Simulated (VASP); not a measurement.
# TiCl2 (Fm-3m) in VASP: notebook

TiCl2 is run at these levels: PBEsol; tasks: single point.

Everything below comes from runs of VASP 6.6.1. Logs are shortened: lines on timing, memory, paths and dates and some standing lists are left out, and cuts for length are marked.

## Step 1: The cell of the first run

Symmetry: Fm-3m, No. 225, cubic system. Conventional cell: a = 6.034 Å, b = 6.034 Å, c = 6.034 Å, α = 90.00°, β = 90.00°, γ = 90.00°. Ti (site symmetry m-3m) has 8 Cl at 2.61 Å within 3.4 Å. Within 3.4 Å of Cl (site symmetry -43m) lie 4 Ti at 2.61 Å and 6 Cl at 3.02 Å.

## Step 2: Single point, PBEsol, collinear spin

INCAR reads:

```
SYSTEM = TiCl2
PREC     = Accurate       ! precision mode
ENCUT    = 520            ! plane-wave cutoff, eV
EDIFF    = 1E-7           ! SCF threshold, eV
ISMEAR   = 0              ! smearing method
SIGMA    = 0.02           ! smearing width, eV
LREAL    = .FALSE.        ! projectors in reciprocal space
LASPH    = .TRUE.         ! aspherical terms in the spheres
NELM     = 150            ! most SCF steps
ALGO     = Normal         ! electronic algorithm
ISIF     = 2              ! what is computed and relaxed
LWAVE    = .FALSE.        ! write WAVECAR
LCHARG   = .FALSE.        ! write CHGCAR
ISPIN    = 2              ! spin polarisation
MAGMOM   = 1 0 0          ! initial moments
LORBIT   = 11             ! projections on sites
LMAXMIX  = 4              ! l up to which the mixer works
GGA      = PS             ! functional
NBANDS   = 24             ! bands
```

KPOINTS reads:

```
Automatic mesh
0
G
  8 8 8
  0 0 0
```

POSCAR reads:

```
TiCl2
1.0
    0.0000000000      3.0171844392      3.0171844392
    3.0171844392      0.0000000000      3.0171844392
    3.0171844392      3.0171844392      0.0000000000
Ti Cl
1 2
Direct
    0.0000000000      0.0000000000      0.0000000000
    0.2500000000      0.2500000000      0.2500000000
    0.7500000000      0.7500000000      0.7500000000
```

Potentials or basis: VASP PAW PBE potentials, release 64 (Ti_sv, Cl).

On the command line:

```bash
$ cat potpaw_PBE.64/Ti_sv/POTCAR potpaw_PBE.64/Cl/POTCAR > POTCAR
$ mpirun -np 1 vasp_std > vasp.out
```

OUTCAR:

```text
SYSTEM = TiCl2
   PREC = Accurate
   ENCUT = 520
   EDIFF = 1E-7
   ISMEAR = 0
   LREAL = .FALSE.
   LASPH = .TRUE.
   NELM = 150
   ISIF = 2
   ISPIN = 2
   LORBIT = 11
   GGA = PS

 ion  position               nearest neighbor table
   1  0.000  0.000  0.000-   2 2.61   3 2.61   3 2.61   3 2.61   3 2.61   2 2.61   2 2.61   2 2.61

   2  0.250  0.250  0.250-   1 2.61   1 2.61   1 2.61   1 2.61
   3  0.750  0.750  0.750-   1 2.61   1 2.61   1 2.61   1 2.61

  LATTYP: Found a face centered cubic cell.
 ALAT       =     6.0343688784

  Lattice vectors:

 A1 = (   0.0000000000,   3.0171844392,   3.0171844392)
 A2 = (   3.0171844392,   0.0000000000,   3.0171844392)
 A3 = (   3.0171844392,   3.0171844392,   0.0000000000)

Analysis of symmetry for initial positions (statically):
=====================================================================
 Subroutine PRICEL returns:
 Original cell was already a primitive cell.

 Routine SETGRP: Setting up the symmetry group for a
 face centered cubic supercell.

 Subroutine GETGRP returns: Found 48 space group operations
 (whereof 48 operations were pure point group operations)
 out of a pool of 48 trial point group operations.

The static configuration has the point symmetry O_h .

Analysis of symmetry for dynamics (positions and initial velocities):
=====================================================================
 Subroutine PRICEL returns:
 Original cell was already a primitive cell.

 Routine SETGRP: Setting up the symmetry group for a
 face centered cubic supercell.

 Subroutine GETGRP returns: Found 48 space group operations
 (whereof 48 operations were pure point group operations)
 out of a pool of 48 trial point group operations.

The dynamic configuration has the point symmetry O_h .

Analysis of structural, dynamic, and magnetic symmetry:
=====================================================================
 Subroutine PRICEL returns:
 Original cell was already a primitive cell.

 Routine SETGRP: Setting up the symmetry group for a
 face centered cubic supercell.

 Subroutine GETGRP returns: Found 48 space group operations
 (whereof 48 operations were pure point group operations)
 out of a pool of 48 trial point group operations.

The overall configuration has the point symmetry O_h .

 Subroutine INISYM returns: Found 48 space group operations
 (whereof 48 operations are pure point group operations),
 and found     1 'primitive' translations

----------------------------------------------------------------------------------------

                                     Primitive cell

  volume of cell :      54.9333

  direct lattice vectors                    reciprocal lattice vectors
     0.000000000  3.017184439  3.017184439    -0.165717413  0.165717413  0.165717413
     3.017184439  0.000000000  3.017184439     0.165717413 -0.165717413  0.165717413
     3.017184439  3.017184439  0.000000000     0.165717413  0.165717413 -0.165717413

  length of vectors
     4.266943154  4.266943154  4.266943154     0.287030979  0.287030979  0.287030979

  position of ions in fractional coordinates (direct lattice)
     0.000000000  0.000000000  0.000000000
     0.250000000  0.250000000  0.250000000
     0.750000000  0.750000000  0.750000000

  ion indices of the primitive-cell ions
   primitive index   ion index
                 1           1
                 2           2
                 3           3

----------------------------------------------------------------------------------------

 KPOINTS: Automatic mesh

Automatic generation of k-mesh.
 Grid dimensions read from file:
 generate k-points for:    8    8    8

 Generating k-lattice:

  Cartesian coordinates                     Fractional coordinates (reciprocal lattice)
    -0.020714677  0.020714677  0.020714677     0.125000000  0.000000000  0.000000000
     0.020714677 -0.020714677  0.020714677     0.000000000  0.125000000  0.000000000
     0.020714677  0.020714677 -0.020714677     0.000000000  0.000000000  0.125000000

  Length of vectors
     0.035878872  0.035878872  0.035878872

  Shift w.r.t. Gamma in fractional coordinates (k-lattice)
     0.000000000  0.000000000  0.000000000

 Subroutine IBZKPT returns following result:
 ===========================================

 Found     29 irreducible k-points:

 Following reciprocal coordinates:
            Coordinates               Weight
  0.000000  0.000000  0.000000      1.000000
  0.125000  0.000000  0.000000      8.000000
  0.250000  0.000000  0.000000      8.000000
  0.375000  0.000000  0.000000      8.000000
  0.500000  0.000000  0.000000      4.000000
  0.125000  0.125000  0.000000      6.000000
[... 16 lines left out ...]
  0.500000  0.250000  0.125000     48.000000
 -0.375000  0.250000  0.125000     24.000000
 [... further k-points ...]
   k-points           NKPTS =     29   k-points in BZ     NKDIM =     29   number of bands    NBANDS=     24
[... 88 lines left out ...]
      1     -50.3632      1.00000
      2     -26.7807      1.00000
      3     -26.7779      1.00000
      4     -26.7778      1.00000
      5     -11.0993      1.00000
      6      -8.7517      1.00000
[... 16 lines left out ...]
     23      15.2806      0.00000
     24      18.4265      0.00000

 k-point     3 :       0.2500    0.0000    0.0000
  band No.  band energies     occupation
      1     -50.3629      1.00000
      2     -26.7888      1.00000
      3     -26.7789      1.00000
      4     -26.7789      1.00000
      5     -10.8212      1.00000
      6      -9.0639      1.00000
[... 16 lines left out ...]
     23      15.8121      0.00000
     24      19.3367      0.00000
[... 514 lines left out ...]
 k-point    23 :       0.5000    0.2500    0.1250
  band No.  band energies     occupation
      1     -50.3624      1.00000
      2     -26.7954      1.00000
      3     -26.7856      1.00000
      4     -26.7814      1.00000
      5     -10.2756      1.00000
      6      -9.5474      1.00000
[... 16 lines left out ...]
     23      16.4407      0.00000
     24      17.9848      0.00000

 k-point    24 :      -0.3750    0.2500    0.1250
  band No.  band energies     occupation
      1     -50.3623      1.00000
      2     -26.7971      1.00000
      3     -26.7867      1.00000
      4     -26.7820      1.00000
      5      -9.9468      1.00000
      6      -9.8604      1.00000
[... 16 lines left out ...]
     23      17.2968      0.00000
     24      17.3362      0.00000

 [... further k-points ...]

 spin component 2

 k-point     1 :       0.0000    0.0000    0.0000
  band No.  band energies     occupation
      1     -48.8745      1.00000
      2     -25.2835      1.00000
      3     -25.2835      1.00000
      4     -25.2834      1.00000
      5     -11.1470      1.00000
      6      -8.6599      1.00000
[... 16 lines left out ...]
     23      15.8242      0.00000
     24      18.4544      0.00000

 k-point     2 :       0.1250    0.0000    0.0000
  band No.  band energies     occupation
      1     -48.8743      1.00000
      2     -25.2874      1.00000
      3     -25.2840      1.00000
      4     -25.2839      1.00000
      5     -11.0500      1.00000
      6      -8.7752      1.00000
[... 16 lines left out ...]
     23      15.9457      0.00000
     24      19.1257      0.00000

 k-point     3 :       0.2500    0.0000    0.0000
  band No.  band energies     occupation
      1     -48.8739      1.00000
      2     -25.2969      1.00000
      3     -25.2852      1.00000
      4     -25.2852      1.00000
      5     -10.7796      1.00000
      6      -9.0773      1.00000
[... 16 lines left out ...]
     23      16.3570      0.00000
     24      19.6845      0.00000
[... 514 lines left out ...]
 k-point    23 :       0.5000    0.2500    0.1250
  band No.  band energies     occupation
      1     -48.8734      1.00000
      2     -25.3046      1.00000
      3     -25.2930      1.00000
      4     -25.2880      1.00000
      5     -10.2518      1.00000
      6      -9.5473      1.00000
[... 16 lines left out ...]
     23      16.8221      0.00000
     24      18.3339      0.00000

 k-point    24 :      -0.3750    0.2500    0.1250
  band No.  band energies     occupation
      1     -48.8733      1.00000
      2     -25.3066      1.00000
      3     -25.2943      1.00000
      4     -25.2887      1.00000
      5      -9.9337      1.00000
      6      -9.8510      1.00000
[... 16 lines left out ...]
     23      17.5647      0.00000
     24      17.6998      0.00000

 [... further k-points ...]
[... 5 lines left out ...]
  --------------------------------------------------------------------------------------
  -------------------------------------------------------------------------------------
  Total        1.0668074      1.0668074      1.0668074     -0.0000000     -0.0000000     -0.0000000
  in kB       31.1143704     31.1143704     31.1143704     -0.0000000     -0.0000000     -0.0000000
  external PRESSURE =      31.1143704 kB  Pullay stress =       0.0000000 kB

 VOLUME and BASIS-vectors are now :
 -----------------------------------------------------------------------------
  energy-cutoff  :      520.00
  volume of cell :       54.93
      direct lattice vectors                 reciprocal lattice vectors
     0.000000000  3.017184439  3.017184439    -0.165717413  0.165717413  0.165717413
     3.017184439  0.000000000  3.017184439     0.165717413 -0.165717413  0.165717413
     3.017184439  3.017184439  0.000000000     0.165717413  0.165717413 -0.165717413

 POSITION                                       TOTAL-FORCE (eV/Angst)
 -----------------------------------------------------------------------------------
      0.00000      0.00000      0.00000        -0.000000     -0.000000     -0.000000
      1.50859      1.50859      1.50859         0.000000      0.000000     -0.000000
      4.52578      4.52578      4.52578        -0.000000     -0.000000      0.000000
 -----------------------------------------------------------------------------------
    total drift:                                0.000000     -0.000000      0.000000

  FREE ENERGIE OF THE ION-ELECTRON SYSTEM (eV)
  ---------------------------------------------------
  free  energy   TOTEN  =       -15.8977989531 eV

  energy  without entropy=      -15.8977989531  energy(sigma->0) =      -15.89779895

 total charge

# of ion       s       p       d       tot
------------------------------------------
    1        2.108   6.053   2.000  10.162
    2        1.591   3.535   0.000   5.126
    3        1.591   3.535   0.000   5.126
--------------------------------------------------
tot          5.290  13.123   2.000  20.413

 magnetization (x)

# of ion       s       p       d       tot
------------------------------------------
    1        0.022   0.016   1.556   1.594
    2       -0.002  -0.039   0.000  -0.041
    3       -0.002  -0.039   0.000  -0.041
--------------------------------------------------
tot          0.017  -0.062   1.556   1.512
```

Run time: 34 s. Hardware: 1 thread of Intel Xeon 6975P-C (Granite Rapids), shared host; peak memory 0.23 GiB.

Results:

```
Free energy                                           : -15.8978 eV
Pressure                                              : 3.1 GPa
Band gap on the k mesh                                : 0.74 eV
Net moment                                            : 2.00 μB per cell
Site moments                                          : Ti +1.59; Cl -0.04 μB
Valence electrons inside the program's atomic spheres : Ti 10.16; Cl 5.13
```

Caveat: the cell stands under pressure; the PAW data sets were made with another functional, which shifts forces and pressure a little. A k mesh can miss the band edges.

## Step 3: Single point, PBEsol, collinear spin

This run uses another cell than the first one, of 19.07 Å³/atom.

INCAR reads:

```
SYSTEM = TiCl2
PREC     = Accurate       ! precision mode
ENCUT    = 520            ! plane-wave cutoff, eV
EDIFF    = 1E-6           ! SCF threshold, eV
ISMEAR   = 0              ! smearing method
SIGMA    = 0.02           ! smearing width, eV
LREAL    = .False.        ! projectors in reciprocal space
LASPH    = .True.         ! aspherical terms in the spheres
NELM     = 150            ! most SCF steps
ALGO     = Normal         ! electronic algorithm
ISIF     = 2              ! what is computed and relaxed
LWAVE    = .False.        ! write WAVECAR
LCHARG   = .False.        ! write CHGCAR
ISPIN    = 2              ! spin polarisation
MAGMOM   = 1 0 0          ! initial moments
LORBIT   = 11             ! projections on sites
LMAXMIX  = 4              ! l up to which the mixer works
GGA      = PS             ! functional
NBANDS   = 24             ! bands
```

KPOINTS reads:

```
Automatic mesh
0
Gamma
  8 8 8
  0 0 0
```

POSCAR reads:

```
TiCl2
1.0
    0.0000000000      3.0585208695      3.0585208695
    3.0585208695      0.0000000000      3.0585208695
    3.0585208695      3.0585208695      0.0000000000
Ti Cl
1 2
Direct
    0.0000000000      0.0000000000      0.0000000000
    0.2500000000      0.2500000000      0.2500000000
    0.7500000000      0.7500000000      0.7500000000
```

Potentials or basis: VASP PAW PBE potentials, release 64 (Ti_sv, Cl).

On the command line:

```bash
$ cat potpaw_PBE.64/Ti_sv/POTCAR potpaw_PBE.64/Cl/POTCAR > POTCAR
$ mpirun -np 1 vasp_std > vasp.out
```

Wall time 34 s (1 thread of Intel Xeon 6975P-C (Granite Rapids), shared host); peak memory 0.23 GiB.

The run converged. Its results:

```yaml
Free_energy: -15.9213 eV
Pressure: 0.1 GPa
Band_gap_on_the_k_mesh: 0.85 eV
Net_moment: 2.00 μB per cell
Site_moments: Ti +1.61; Cl -0.04 μB
Valence_electrons_inside_the_program's_atomic_spheres: Ti 10.12; Cl 5.12
```

Levels at points of the mesh, in eV from the valence-band top:
Spin up:
| k point | band 11 | band 12 | band 13 | band 14 | band 15 | band 16 | band 17 | band 18 |
| --- | --- | --- | --- | --- | --- | --- | --- | --- |
| (0.00, 0.00, 0.00) | -3.64 | -3.64 | -0.62 | -0.62 | 2.21 | 2.21 | 2.21 | 2.39 |
| (0.50, 0.00, 0.00) | -5.22 | -5.22 | -0.24 | -0.24 | 0.85 | 1.89 | 1.89 | 5.23 |
| (0.50, 0.50, 0.00) | -3.78 | -2.72 | -0.69 | 0.00 | 0.85 | 1.40 | 1.40 | 3.95 |
Spin down:
```tsv
k point	band 8	band 9	band 10	band 11	band 12	band 13	band 14	band 15	band 16	band 17
(0.00, 0.00, 0.00)	-6.57	-6.57	-3.62	-3.62	-3.62	1.25	1.25	3.09	3.09	3.09
(0.50, 0.00, 0.00)	-5.72	-5.65	-5.41	-5.15	-5.15	1.52	1.52	1.80	3.04	3.04
(0.50, 0.50, 0.00)	-6.69	-6.69	-3.65	-3.65	-2.74	0.87	1.78	2.20	2.22	2.22
```

Caveat: the PAW data sets were made with another functional, which shifts forces and pressure a little. A k mesh can miss the band edges.

## Step 4: Single point, PBEsol, collinear spin

This run uses another cell than the first one, of 19.07 Å³/atom.

INCAR reads:

```
PREC     = Accurate       # precision mode
ENCUT    = 520            # plane-wave cutoff, eV
EDIFF    = 1E-7           # SCF threshold, eV
ISMEAR   = 0              # smearing method
SIGMA    = 0.02           # smearing width, eV
LREAL    = F              # projectors in reciprocal space
LASPH    = T              # aspherical terms in the spheres
NELM     = 150            # most SCF steps
ALGO     = Normal         # electronic algorithm
ISIF     = 2              # what is computed and relaxed
LWAVE    = F              # write WAVECAR
LCHARG   = T              # write CHGCAR
ISPIN    = 2              # spin polarisation
MAGMOM   = 2.5 0 0        # initial moments
LORBIT   = 11             # projections on sites
LMAXMIX  = 4              # l up to which the mixer works
GGA      = PS             # functional
LELF     = T              # ELF
LVHAR    = T            
NBANDS   = 24             # bands
```

KPOINTS reads:

```
regular mesh
0
Gamma
  8 8 8
```

POSCAR is that of step 3.

On the command line:

```bash
$ cat potpaw_PBE.64/Ti_sv/POTCAR potpaw_PBE.64/Cl/POTCAR > POTCAR
$ mpirun -np 1 vasp_std > vasp.out
```

It took 33 s on 1 thread of Intel Xeon 6975P-C (Granite Rapids), shared host; peak memory 0.23 GiB.

The run converged. Its results:

| Property | Result |
| --- | --- |
| Free energy | -15.9213 eV |
| Pressure | 0.1 GPa |
| Band gap on the k mesh | 0.85 eV |
| Net moment | 2.00 μB per cell |
| Site moments | Ti +1.61; Cl -0.04 μB |
| Valence electrons inside the program's atomic spheres | Ti 10.12; Cl 5.12 |

Levels at points of the mesh, in eV from the valence-band top:
Spin up:
```
           k point  band 12  band 13  band 14  band 15  band 16  band 17
(0.00, 0.00, 0.00)    -3.64    -0.62    -0.62     2.21     2.21     2.21
(0.50, 0.00, 0.00)    -5.22    -0.24    -0.24     0.85     1.89     1.89
(0.50, 0.50, 0.00)    -2.72    -0.69     0.00     0.85     1.40     1.40
```
Spin down:
| k point | band 10 | band 11 | band 12 | band 13 | band 14 | band 15 |
| --- | --- | --- | --- | --- | --- | --- |
| (0.00, 0.00, 0.00) | -3.62 | -3.62 | -3.62 | 1.25 | 1.25 | 3.09 |
| (0.50, 0.00, 0.00) | -5.41 | -5.15 | -5.15 | 1.52 | 1.52 | 1.80 |
| (0.50, 0.50, 0.00) | -3.65 | -3.65 | -2.74 | 0.87 | 1.78 | 2.20 |

Caveat: the PAW data sets were made with another functional, which shifts forces and pressure a little.

## Step 5: Single point, PBEsol, collinear spin

This run uses another cell than the first one, of 19.07 Å³/atom.

INCAR reads:

```
PREC     = Accurate       # precision mode
ENCUT    = 520            # plane-wave cutoff, eV
EDIFF    = 1E-6           # SCF threshold, eV
ISMEAR   = 0              # smearing method
SIGMA    = 0.02           # smearing width, eV
LREAL    = False          # projectors in reciprocal space
LASPH    = True           # aspherical terms in the spheres
NELM     = 150            # most SCF steps
ALGO     = Normal         # electronic algorithm
ISIF     = 2              # what is computed and relaxed
LWAVE    = False          # write WAVECAR
LCHARG   = False          # write CHGCAR
ISPIN    = 2              # spin polarisation
MAGMOM   = 0.5 0 0        # initial moments
LORBIT   = 11             # projections on sites
LMAXMIX  = 4              # l up to which the mixer works
GGA      = PS             # functional
NBANDS   = 24             # bands
```

KPOINTS reads:

```
Automatic mesh
0
Gamma
  8 8 8
```

POSCAR is that of step 4.

On the command line:

```bash
$ cat potpaw_PBE.64/Ti_sv/POTCAR potpaw_PBE.64/Cl/POTCAR > POTCAR
$ mpirun -np 1 vasp_std > vasp.out
```

Run time: 39 s. Hardware: 1 thread of Intel Xeon 6975P-C (Granite Rapids), shared host; peak memory 0.22 GiB.

Results (log left out):

- Free energy: -15.9213 eV
- Pressure: 0.1 GPa
- Band gap on the k mesh: 0.85 eV
- Net moment: 2.00 μB per cell
- Site moments: Ti +1.61; Cl -0.04 μB
- Valence electrons inside the program's atomic spheres: Ti 10.12; Cl 5.12

Levels at points of the mesh, in eV from the valence-band top:
Spin up:
```
           k point  band 10  band 11  band 12  band 13  band 14  band 15  band 16  band 17  band 18  band 19
(0.00, 0.00, 0.00)    -3.64    -3.64    -3.64    -0.62    -0.62     2.21     2.21     2.21     2.39     4.07
(0.50, 0.00, 0.00)    -5.50    -5.22    -5.22    -0.24    -0.24     0.85     1.89     1.89     5.23     5.59
(0.50, 0.50, 0.00)    -3.78    -3.78    -2.72    -0.69     0.00     0.85     1.40     1.40     3.95     5.60
```
Spin down:
| k point | band 8 | band 9 | band 10 | band 11 | band 12 | band 13 | band 14 | band 15 | band 16 | band 17 |
| --- | --- | --- | --- | --- | --- | --- | --- | --- | --- | --- |
| (0.00, 0.00, 0.00) | -6.57 | -6.57 | -3.62 | -3.62 | -3.62 | 1.25 | 1.25 | 3.09 | 3.09 | 3.09 |
| (0.50, 0.00, 0.00) | -5.72 | -5.65 | -5.41 | -5.15 | -5.15 | 1.52 | 1.52 | 1.80 | 3.04 | 3.04 |
| (0.50, 0.50, 0.00) | -6.69 | -6.69 | -3.65 | -3.65 | -2.74 | 0.87 | 1.78 | 2.20 | 2.22 | 2.22 |

Caveat: the PAW data sets were made with another functional, which shifts forces and pressure a little. A k mesh can miss the band edges.
